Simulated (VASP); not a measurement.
Set up this calculation in VASP 6.6.1, as the native input.

```yaml
Task: single point
Functional: PBE
Potentials_or_basis: VASP PAW PBE potentials, release 64 (Al, N, Au)
Cutoff: 520 eV
k_mesh: 4 × 4 × 4
Occupations: fermi-dirac, width 0.05 eV
Spin: no spin polarisation
Dipole_correction: no
Further_INCAR_settings: ALGO = Normal; EDIFF = 1e-07; NBANDS = 20
```

The structure of Al3AuN (a cell with a defect) lies in POSCAR:

```
Al3AuN
1.0
    3.9996980000     -0.0073780000      0.0037230000
   -0.0073780000      3.9998640000     -0.0035630000
    0.0037230000     -0.0035630000      3.9974150000
Al N Au
3 1 1
Direct
    0.0138198834      0.9829706389      0.9755566717
    0.9950512975      0.5010229410      0.4920393726
    0.4707474252      0.5142010459     -0.0114852960
    0.4882546813     -0.0105457482      0.5113944020
    0.4980508705      0.4947792314      0.4962155931
```

The cell was built by a generator and needn't be a form met in nature.

The input as run:

INCAR

```
SYSTEM = Al3AuN
  PREC = Accurate
  ENCUT = 520
  EDIFF = 1E-7
  ISMEAR = -1
  SIGMA = 0.05
  LREAL = .False.
  LASPH = .True.
  NELM = 80
  ALGO = Normal
  ISIF = 2
  LWAVE = .False.
  LCHARG = .False.
  GGA = PE
  NBANDS = 20
```

KPOINTS

```
Automatic mesh
0
Gamma
  4 4 4
  0 0 0
```

Potentials or basis: VASP PAW PBE potentials, release 64 (Al, N, Au).

Launch:

```console
$ cat potpaw_PBE.64/Al/POTCAR potpaw_PBE.64/N/POTCAR potpaw_PBE.64/Au/POTCAR > POTCAR
$ mpirun -np 1 vasp_std > vasp.out
```

It gave:

```
Pressure               : 90.9 GPa
Largest force          : 3.632 eV/Å
Band gap on the k mesh : none (metal or under the smearing width)
```

Caveat: the k mesh is coarse (spacing up to 0.39 Å⁻¹), so the values aren't converged; the pressure on the cell as given is tens of GPa.

Wall time 38 s on 1 thread of Intel(R) Xeon(R) Platinum 8375C CPU @ 2.90GHz (Ice Lake) (shared host), peak memory 0.19 GiB.
